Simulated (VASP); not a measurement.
VASP runs on K (bcc) share one base input (PBE GGA, plane waves, VASP's PBE PAW potentials (set 64)) and change the settings named in each case.

POSCAR:
```
K
1
   -2.5756240000     2.6219220000     2.6954380000
    2.5756240000    -2.6219220000     2.6954380000
    2.5756240000     2.6219220000    -2.6954380000
K
1
Direct
  0.0000000000   0.0000000000   0.0000000000
```

### KPOINTS
```
Automatic mesh
0
Gamma
9 9 9
0 0 0
```

**INCAR**
```
ALGO = Normal
EDIFF = 1E-6
ENCUT = 400
GGA = PE
ISIF = 2
ISMEAR = 1
LASPH = .TRUE.
LCHARG = .FALSE.
LREAL = .FALSE.
LWAVE = .FALSE.
NELM = 100
PREC = Accurate
SIGMA = 0.1
SYSTEM = K
```

POTCAR, in this order: K_sv (PBE.64 set). Program: vasp_std.

| change | P (GPa) | electronic steps |
|---|---|---|
| base run | 0.04 | 10 |
| AMIX = 0.1, BMIX = 1.0, IMIX = 4 | 0.03 | 12 |
| AMIX = 0.1, BMIX = 0.0001, IMIX = 1 | 0.04 | 36 |
| AMIX = 0.1, BMIX = 0.0001, IMIX = 4 | 0.03 | 12 |
| AMIX = 0.2, BMIX = 3.0, IMIX = 4 | 0.02 | 13 |
| AMIX = 0.05, BMIX = 1.0, IMIX = 4 | 0.03 | 12 |

The crystal is bcc K with its cell strained to orthorhombic symmetry (Immm), and the cell was not relaxed at this level. Mixing settings change the path to self-consistency, not the converged solution, so the small differences in pressure are what the electronic convergence leaves over.
